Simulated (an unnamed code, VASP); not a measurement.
W2S2N: VASP beside the unnamed code

```
W N S
1.0
     3.05662    0.00000    0.00000
    -1.52831    2.59521    0.00000
     0.00000    0.00000   36.02581
W N S
2 1 2
Direct
  0.33800 0.67601 0.51051
  0.66200 0.32399 0.43326
  0.00000 0.00000 0.47188
  0.67458 0.34916 0.55596
  0.32542 0.65084 0.38780
```

Change from the starting cell: strain along x +0.020, atoms relaxed.

Alike in both runs: functional PBE; dispersion D3(BJ); k mesh 15 × 15 × 1; occupations gaussian, width 0.1 eV; no spin polarisation.

The unnamed code relaxed the structure, and its values are those at the end. VASP's run is a single point on that final structure, the one shown.

|  | VASP | unnamed code |
| --- | --- | --- |
| version | VASP 6.6.1 | unnamed code |
| potentials or method | VASP PAW PBE potentials, release 64 (W_sv, N, S) | scalar-relativistic, plane waves, PAW |
| plane-wave cutoff (eV) | 520 | 420 |
| valence electrons in the cell | 45 | 45 |

|  | VASP | unnamed code | unnamed code less VASP |
| --- | --- | --- | --- |
| gap on the k mesh at the Fermi level (eV) | none | none | - |
| rms of the force components (eV/Å) | 0.025 | 0.003 | -0.0214 |
| work function, face that differs most (eV) | 4.99 | 5.03 | +0.033 |

A gap of «none» marks a metal or a gap that the smearing closes. With one functional, cell and mesh, what is left measures potentials, basis and numerics. The unnamed code warned: «stress_scf_threshold_loose».

Spin-orbit coupling is left out, which matters for the levels of W.
